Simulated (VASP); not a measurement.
Computed with PBE GGA with D3 dispersion (Becke-Johnson damping), VASP's PBE PAW potentials (set 64) (plane waves; VASP).

VASP ran on this input.

**KPOINTS**
```
Automatic mesh
0
Gamma
12 12 1
0 0 0
```

**INCAR**
```
LREAL  =  .FALSE.   ! projection in real space or not
LORBIT  =  11   ! lm-projected
ALGO  =  Normal   ! blocked Davidson
SYSTEM  =  SnS2, 5 layers
NELM  =  100   ! most electronic steps
LCHARG  =  .FALSE.
LVHAR  =  .TRUE.
LMAXMIX  =  4   ! l cut-off of mixed one-centre charges
SYMPREC  =  1E-4
ISMEAR  =  0   ! Gaussian
LWAVE  =  .FALSE.
SIGMA  =  0.05   ! width (eV)
PREC  =  Normal
EDIFF  =  1E-6   ! SCF stop (eV)
ENCUT  =  400   ! plane-wave cut-off (eV)
IVDW  =  12   ! D3, Becke-Johnson
GGA  =  PE
LASPH  =  .TRUE.
NELMIN  =  4
```

### POSCAR
```
SnS2, 5 layers
1
    3.6653355156    -0.0000000000    -0.0000000000
   -1.8326677578     3.1742739583     0.0000000000
   -0.0000000000     0.0000000000    42.1946920658
S Sn
10 5
Direct
  0.6666670000   0.3333330000   0.1876143288
  0.3333330000   0.6666670000   0.2578165494
  0.6666670000   0.3333330000   0.3262777453
  0.3333330000   0.6666670000   0.3964039758
  0.6666670000   0.3333330000   0.4649347980
  0.3333330000   0.6666670000   0.5350652020
  0.6666670000   0.3333330000   0.6035960242
  0.3333330000   0.6666670000   0.6737222547
  0.6666670000   0.3333330000   0.7421834506
  0.3333330000   0.6666670000   0.8123856712
  0.0000000000   1.0000000000   0.2227438601
  0.0000000000   1.0000000000   0.3613413856
  0.0000000000   0.0000000000   0.5000000000
  0.0000000000   0.0000000000   0.6386586144
  0.0000000000   0.0000000000   0.7772561399
```

POTCAR, in this order: S Sn (PBE.64 set). Program: vasp_std. Read from the step before: WAVECAR.

The run wrote:

OUTCAR:
```
 ion  position               nearest neighbor table
   1  0.667  0.333  0.188-  11 2.58  11 2.58  11 2.58
   2  0.333  0.667  0.258-  11 2.58  11 2.58  11 2.58
   3  0.667  0.333  0.326-  12 2.58  12 2.58  12 2.58
   4  0.333  0.667  0.396-  12 2.58  12 2.58  12 2.58
   5  0.667  0.333  0.465-  13 2.58  13 2.58  13 2.58
   6  0.333  0.667  0.535-  13 2.58  13 2.58  13 2.58
   7  0.667  0.333  0.604-  14 2.58  14 2.58  14 2.58
   8  0.333  0.667  0.674-  14 2.58  14 2.58  14 2.58
   9  0.667  0.333  0.742-  15 2.58  15 2.58  15 2.58
  10  0.333  0.667  0.812-  15 2.58  15 2.58  15 2.58
  11  0.000  0.000  0.223-   2 2.58   2 2.58   2 2.58   1 2.58   1 2.58   1 2.58
  12  0.000  0.000  0.361-   4 2.58   4 2.58   4 2.58   3 2.58   3 2.58   3 2.58
  13  0.000  0.000  0.500-   5 2.58   6 2.58   5 2.58   6 2.58   5 2.58   6 2.58
  14  0.000  0.000  0.639-   7 2.58   7 2.58   7 2.58   8 2.58   8 2.58   8 2.58
  15  0.000  0.000  0.777-   9 2.58   9 2.58   9 2.58  10 2.58  10 2.58  10 2.58
  LATTYP: Found a hexagonal cell.
 ALAT       =     3.6653355156
 C/A-ratio  =    11.5118225565
 Subroutine PRICEL returns:
 Original cell was already a primitive cell.
 Subroutine GETGRP returns: Found 12 space group operations
The static configuration has the point symmetry D_3d.
The dynamic configuration has the point symmetry D_3d.
 Subroutine INISYM returns: Found 12 space group operations
 Subroutine IBZKPT returns following result:
 Found     19 irreducible k-points:

 Following reciprocal coordinates:
            Coordinates               Weight
  0.000000  0.000000  0.000000      1.000000
  0.083333  0.000000  0.000000      6.000000
  0.166667  0.000000  0.000000      6.000000
  0.250000  0.000000  0.000000      6.000000
  0.333333  0.000000  0.000000      6.000000
  0.416667  0.000000  0.000000      6.000000
  0.500000  0.000000  0.000000      3.000000
  0.083333  0.083333  0.000000      6.000000
  0.166667  0.083333  0.000000     12.000000
  0.250000  0.083333  0.000000     12.000000
...
```

File OSZICAR:
```
       N       E                     dE             d eps       ncg     rms          rms(c)
DAV:   1    -0.660156407517E+02   -0.66016E+02   -0.20374E-03  2024   0.499E-01    0.287E-02
DAV:   2    -0.660156349694E+02    0.57824E-05   -0.61732E-05  2080   0.476E-02    0.784E-03
DAV:   3    -0.660156334547E+02    0.15147E-05   -0.10339E-05  2096   0.154E-02    0.721E-03
DAV:   4    -0.660156333827E+02    0.71917E-07   -0.21816E-06  1432   0.808E-03
   1 F= -.70613719E+02 E0= -.70613719E+02  d E =-.638170E-15
```

### OUTCAR
```
------------------------ aborting loop because EDIFF is reached ----------------------------------------
 Edisp (eV)   -4.59809
  FORCE on cell =-STRESS in cart. coord.  units (eV):
  Direction    XX          YY          ZZ          XY          YZ          ZX
  --------------------------------------------------------------------------------------
  Total      -0.29937    -0.29937    -0.32006     0.00000    -0.00000    -0.00000
  in kB      -0.97702    -0.97702    -1.04454     0.00000    -0.00000    -0.00000
  external pressure =       -1.00 kB  Pullay stress =        0.00 kB
  volume of cell :      490.93
      direct lattice vectors                 reciprocal lattice vectors
     3.665335516  0.000000000  0.000000000     0.272826320  0.157516335  0.000000000
    -1.832667758  3.174273958  0.000000000     0.000000000  0.315032670  0.000000000
     0.000000000  0.000000000 42.194692066     0.000000000  0.000000000  0.023699663
  FREE ENERGIE OF THE ION-ELECTRON SYSTEM (eV)
  ---------------------------------------------------
  free  energy   TOTEN  =       -70.6137193330 eV

  energy  without entropy=      -70.6137193330  energy(sigma->0) =      -70.61371933

 total charge

# of ion       s       p       d       tot
------------------------------------------
    1        1.365   2.334   0.000   3.698
    2        1.367   2.332   0.000   3.700
    3        1.367   2.332   0.000   3.700
    4        1.367   2.332   0.000   3.700
    5        1.367   2.332   0.000   3.700
    6        1.367   2.332   0.000   3.700
    7        1.367   2.332   0.000   3.700
    8        1.367   2.332   0.000   3.700
    9        1.367   2.332   0.000   3.700
   10        1.365   2.334   0.000   3.698
   11        1.231   1.549   0.389   3.169
   12        1.233   1.552   0.390   3.174
   13        1.233   1.551   0.390   3.174
   14        1.233   1.552   0.390   3.174
   15        1.231   1.549   0.389   3.169
--------------------------------------------------
tot         19.828  31.079   1.948  52.855
```
(Selected blocks of OUTCAR.)

The cell is a sheet with vacuum, built from SnS2 (1T layered).
